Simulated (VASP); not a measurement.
# GeBr4 (R-3m) in VASP: further runs

GeBr4 is run at these levels: PBE; tasks: single point.

All numbers are computed with VASP 6.6.1; they aren't measurements. Logs are shortened: lines on timing, memory, paths and dates and some standing lists are left out, and cuts for length are marked.

### 1 The cell of the first run

It takes space group R-3m (No. 166, trigonal). The conventional cell has a = 7.042 Å, b = 7.042 Å, c = 13.407 Å, α = 90.00°, β = 90.00°, γ = 120.00°. Within 3.3 Å of Ge (site symmetry -3m) lie 2 Br at 2.48 Å. Within 3.2 Å of Br (site symmetry 3m) lie 2 Br at 2.40 to 3.02 Å. Within 3.3 Å of Br (site symmetry 3m) lie 1 Ge at 2.48 Å and 1 Br at 3.02 Å.

The cell was built from a structure type or drawn by symmetry, and may not be a known phase.

### 2 Single point, PBE

Contents of INCAR:

```
PREC = Accurate ; ENCUT = 500
EDIFF = 1E-6 ; ISMEAR = 0
SIGMA = 0.15 ; LREAL = F
LASPH = T ; NELM = 120
ALGO = Normal ; ISIF = 2
LWAVE = F ; LCHARG = F
GGA = PE ; NBANDS = 29
GGA_COMPAT = F
```

Contents of KPOINTS:

```
regular mesh
0
Gamma
  2 2 2
```

Contents of POSCAR:

```
GeBr4
1.0
    3.5210736204      2.0328928026      4.4689577158
   -3.5210736204      2.0328928026      4.4689577158
    0.0000000000     -4.0657856051      4.4689577158
Ge Br
1 4
Direct
    0.5000000000      0.5000000000      0.5000000000
    0.0895154551      0.0895154551      0.0895154551
    0.9104845449      0.9104845449      0.9104845449
    0.3148678112      0.3148678112      0.3148678112
    0.6851321888      0.6851321888      0.6851321888
```

Potentials or basis: VASP PAW PBE potentials, release 64 (Ge_d, Br).

Launch:

```console
$ cat potpaw_PBE.64/Ge_d/POTCAR potpaw_PBE.64/Br/POTCAR > POTCAR
$ mpirun -np 1 vasp_std > vasp.out
```

OUTCAR:

```text
PREC = Accurate
   ENCUT = 500
   EDIFF = 1E-6
   ISMEAR = 0
   LREAL = F
   LASPH = T
   NELM = 120
   ISIF = 2
   GGA = PE

 ion  position               nearest neighbor table
   1  0.500  0.500  0.500-   4 2.48   5 2.48
   2  0.090  0.090  0.090-   3 2.40
   3  0.910  0.910  0.910-   2 2.40
   4  0.315  0.315  0.315-   1 2.48
   5  0.685  0.685  0.685-   1 2.48

  LATTYP: Found a trigonal (rhomboedric) cell.
 ALAT       =     6.0417046976
 COS(alpha) =     0.3207006199

  Lattice vectors:

 A1 = (   3.5210736204,   2.0328928026,   4.4689577158)
 A2 = (  -3.5210736204,   2.0328928026,   4.4689577158)
 A3 = (   0.0000000000,  -4.0657856051,   4.4689577158)

Analysis of symmetry for initial positions (statically):
=====================================================================
 Subroutine PRICEL returns:
 Original cell was already a primitive cell.

 Routine SETGRP: Setting up the symmetry group for a
 trigonal (rhombohedral) supercell.

 Subroutine GETGRP returns: Found 12 space group operations
 (whereof 12 operations were pure point group operations)
 out of a pool of 12 trial point group operations.

The static configuration has the point symmetry D_3d.

Analysis of symmetry for dynamics (positions and initial velocities):
=====================================================================
 Subroutine PRICEL returns:
 Original cell was already a primitive cell.

 Routine SETGRP: Setting up the symmetry group for a
 trigonal (rhombohedral) supercell.

 Subroutine GETGRP returns: Found 12 space group operations
 (whereof 12 operations were pure point group operations)
 out of a pool of 12 trial point group operations.

The dynamic configuration has the point symmetry D_3d.

 Subroutine INISYM returns: Found 12 space group operations
 (whereof 12 operations are pure point group operations),
 and found     1 'primitive' translations

----------------------------------------------------------------------------------------

                                     Primitive cell

  volume of cell :     191.9319

  direct lattice vectors                    reciprocal lattice vectors
[... 67 lines left out ...]
   LNONCOLLINEAR =      F non collinear calculations
   LSORBIT =      F    spin-orbit coupling
   LASPH  =      T    aspherical Exc in radial PAW
   ENCUT  =  500.0 eV  36.75 Ry    6.06 a.u.  11.02 11.02 11.02*2*pi/ulx,y,z
   NELM   =    120;   NELMIN=  2; NELMDL= -5     # of ELM steps
   EDIFF  = 0.1E-05   stopping-criterion for ELM
   LREAL  =      F    real-space projection
   EDIFFG = 0.1E-04   stopping-criterion for IOM
   NSW    =      0    number of steps for IOM
   IBRION =     -1    ionic relax: 0-MD 1-quasi-New 2-CG
   NFREE  =      0    steps in history (QN), initial steepest desc. (CG)
   ISIF   =      2    stress and relaxation
   ISYM   =      2    0-nonsym 1-usesym 2-fastsym
   POTIM  = 0.5000    time-step for ionic-motion
   TEBEG  =    0.0;   TEEND  =   0.0 temperature during run
   PSTRESS=    0.0 pullay stress
   NELECT =      42.0000    total number of electrons
   NUPDOWN=      -1.0000    fix difference up-down
   EMIN   =  10.00;   EMAX   =-10.00  energy-range for DOS
   EFERMI =   0.00;   METHOD = LEGACY
   ISMEAR =     0;   SIGMA  =   0.15  broadening in eV -4-tet -1-fermi 0-gaus
   EFERMI_NEDOS =   21; number of points for ismear=-14 and -15
   IALGO  =     38    algorithm
   IMIX   =      4    mixing-type and parameters
     AMIX     =   0.40;   BMIX     =  1.00
     AMIX_MAG =   1.60;   BMIX_MAG =  1.00
  volume/ion in A,a.u.               =      38.39       259.04
  Fermi-wavevector in a.u.,A,eV,Ry     =   0.986527  1.864265 13.241669  0.973235
  Thomas-Fermi vector in A             =   2.117914
   LORBIT       =      0    0 simple, 1 ext, 2 COOP (PROOUT), +10 PAW based schemes
   GGA     = PE    functional components
   LHFCALC =     F    Hartree Fock is set to
   AEXX    =    0.0000 exact exchange contribution
   IVDW    =     0    specifies the selected vdW correction
   LEPSILON=     F    determine dielectric tensor
   LRPA    =     F    only Hartree local field effects (RPA)
 non-spin polarized calculation
 Gauss-broadening in eV      SIGMA  =   0.15
  energy-cutoff  :      500.00
  volume of cell :      191.93
 maximum number of plane-waves:      4888
 NGX is ok and might be reduce to    48
   NGX = 21   NGY = 21   NGZ = 21

 number of electron      42.0000014 magnetization

 Free energy of the ion-electron system (eV)
  ---------------------------------------------------
  ext. energy  EPLUGINS =         0.00000000
  ---------------------------------------------------
  free energy    TOTEN  =       -11.31626394 eV

  energy without entropy =      -11.31626394  energy(sigma->0) =      -11.31626394

 E-fermi :   0.0835     XC(G=0):  -7.3728

 val. band max:       -0.5730401086   @ k =   0.5000   0.5000   0.0000
 cond. band min:       0.7367385982   @ k =   0.5000   0.5000   0.0000
 fundamental gap:      1.3097787068
 Fermi energy:         0.0835038557

 k-point     1 :       0.0000    0.0000    0.0000
  band No.  band energies     occupation
      1     -25.6775      2.00000
      2     -25.6775      2.00000
      3     -25.5744      2.00000
      4     -25.5744      2.00000
      5     -25.5705      2.00000
      6     -15.8578      2.00000
[... 117 lines left out ...]
     28       6.6643      0.00000
     29       6.6643      0.00000

------------------------ aborting loop because EDIFF is reached ----------------------------------------

  FORCE on cell =-STRESS in cart. coord.  units (eV):
  Direction    XX          YY          ZZ          XY          YZ          ZX
  --------------------------------------------------------------------------------------
  -------------------------------------------------------------------------------------
  Total       -0.0068776     -0.0068776      0.8253246     -0.0000000      0.0000000      0.0000000
  in kB       -0.0574114     -0.0574114      6.8895092     -0.0000000      0.0000000      0.0000000
  external PRESSURE =       2.2582288 kB  Pullay stress =       0.0000000 kB

 VOLUME and BASIS-vectors are now :
 -----------------------------------------------------------------------------
  energy-cutoff  :      500.00
  volume of cell :      191.93
      direct lattice vectors                 reciprocal lattice vectors
     3.521073620  2.032892803  4.468957716     0.142002143  0.081984976  0.074588608
    -3.521073620  2.032892803  4.468957716    -0.142002143  0.081984976  0.074588608
     0.000000000 -4.065785605  4.468957716     0.000000000 -0.163969951  0.074588608

 POSITION                                       TOTAL-FORCE (eV/Angst)
 -----------------------------------------------------------------------------------
      0.00000      0.00000      6.70344         0.000000     -0.000000      0.000000
      0.00000      0.00000      1.20012         0.000000      0.000000      0.073801
      0.00000      0.00000     12.20675         0.000000     -0.000000     -0.073801
      0.00000      0.00000      4.22139         0.000000     -0.000000     -0.064725
      0.00000      0.00000      9.18548         0.000000      0.000000      0.064725
 -----------------------------------------------------------------------------------
    total drift:                                0.000000     -0.000000     -0.000000

  FREE ENERGIE OF THE ION-ELECTRON SYSTEM (eV)
  ---------------------------------------------------
  free  energy   TOTEN  =       -11.3162639375 eV

  energy  without entropy=      -11.3162639372  energy(sigma->0) =      -11.31626394
```

OSZICAR:

```text
N       E                     dE             d eps       ncg     rms          rms(c)
DAV:   1     0.349174239599E+03    0.34917E+03   -0.17634E+04   281   0.168E+03
DAV:   2     0.383222280944E+02   -0.31085E+03   -0.29808E+03   279   0.465E+02
DAV:   3    -0.103745803482E+02   -0.48697E+02   -0.48447E+02   294   0.131E+02
DAV:   4    -0.122444861108E+02   -0.18699E+01   -0.18666E+01   272   0.313E+01
DAV:   5    -0.122927239906E+02   -0.48238E-01   -0.48228E-01   305   0.488E+00    0.934E+00
DAV:   6    -0.114355033073E+02    0.85722E+00   -0.11012E+00   331   0.641E+00    0.575E+00
DAV:   7    -0.113220186491E+02    0.11348E+00   -0.62005E-01   268   0.318E+00    0.180E+00
DAV:   8    -0.113217304040E+02    0.28825E-03   -0.16675E-01   313   0.275E+00    0.391E-01
DAV:   9    -0.113151438359E+02    0.65866E-02   -0.32951E-02   278   0.113E+00    0.169E-01
DAV:  10    -0.113158587459E+02   -0.71491E-03   -0.25823E-03   262   0.238E-01    0.104E-01
DAV:  11    -0.113162737946E+02   -0.41505E-03   -0.43761E-04   281   0.126E-01    0.388E-02
DAV:  12    -0.113162549561E+02    0.18839E-04   -0.34231E-04   313   0.998E-02    0.174E-02
DAV:  13    -0.113162626810E+02   -0.77249E-05   -0.38141E-05   262   0.337E-02    0.794E-03
DAV:  14    -0.113162638228E+02   -0.11419E-05   -0.26265E-06   243   0.987E-03    0.292E-03
DAV:  15    -0.113162639375E+02   -0.11467E-06   -0.29928E-07   166   0.421E-03
   1 F= -.11316264E+02 E0= -.11316264E+02  d E =-.348911E-09
```

It took 40 s on 1 thread of Intel Xeon 8259CL, shared host; peak memory 0.3 GiB.

Results:

```yaml
Free_energy: -11.3163 eV
Pressure: 0.2 GPa
Largest_force: 0.074 eV/Å
Band_gap_on_the_k_mesh: 1.31 eV
```

Forces in eV/Å, atoms in the order of the input:
```
Ge   0.000  0.000  0.000
Br   0.000  0.000  0.074
Br   0.000  0.000 -0.074
Br   0.000  0.000 -0.065
Br   0.000  0.000  0.065
```

Caveat: the k points lie up to 0.57 Å⁻¹ apart. A k mesh can miss the band edges.

### 3 Single point, PBE

This run uses another cell than the first one, of 30.85 Å³/atom.

Contents of INCAR:

```
PREC = Accurate
ENCUT = 500
EDIFF = 1E-6
ISMEAR = 0
SIGMA = 0.15
LREAL = False
LASPH = True
NELM = 120
ALGO = Normal
ISIF = 2
LWAVE = False
LCHARG = False
GGA = PE
NBANDS = 29
GGA_COMPAT = False
```

Contents of KPOINTS:

```
regular mesh
0
Gamma
  3 3 3
```

Contents of POSCAR:

```
GeBr4
1.0
    3.4097101711      1.9685970851      3.8303383583
   -3.4097101711      1.9685970851      3.8303383583
    0.0000000000     -3.9371941703      3.8303383583
Ge Br
1 4
Direct
    0.5000000000      0.5000000000      0.5000000000
    0.5000000000      0.5000000000      0.0000000000
    0.0000000000      0.5000000000      0.5000000000
    0.5000000000      0.0000000000      0.5000000000
    0.0000000000      0.0000000000      0.0000000000
```

Potentials or basis: VASP PAW PBE potentials, release 64 (Ge_d, Br).

Launch:

```console
$ cat potpaw_PBE.64/Ge_d/POTCAR potpaw_PBE.64/Br/POTCAR > POTCAR
$ mpirun -np 1 vasp_std > vasp.out
```

Wall time 45 s (1 thread of Intel Xeon 8259CL, shared host); peak memory 0.23 GiB.

It converged, with:

```yaml
Free_energy: -11.2699 eV
Pressure: 0.1 GPa
Band_gap_on_the_k_mesh: zero (bands 21 and 22 overlap by 0.72 eV)
```

Stress tensor (GPa, compression positive):
```
 0.37  0.00  0.00
 0.00  0.37  0.00
 0.00  0.00 -0.55
```

Levels at points of the mesh, in eV from the Fermi level:
```csv
k point,band 19,band 20,band 21,band 22,band 23,band 24
"(0.00, 0.00, 0.00)",-0.49,-0.43,0.61,0.61,5.79,6.08
```

Caveat: the k points lie up to 0.40 Å⁻¹ apart, too coarse for converged energies and pressures of a metal.
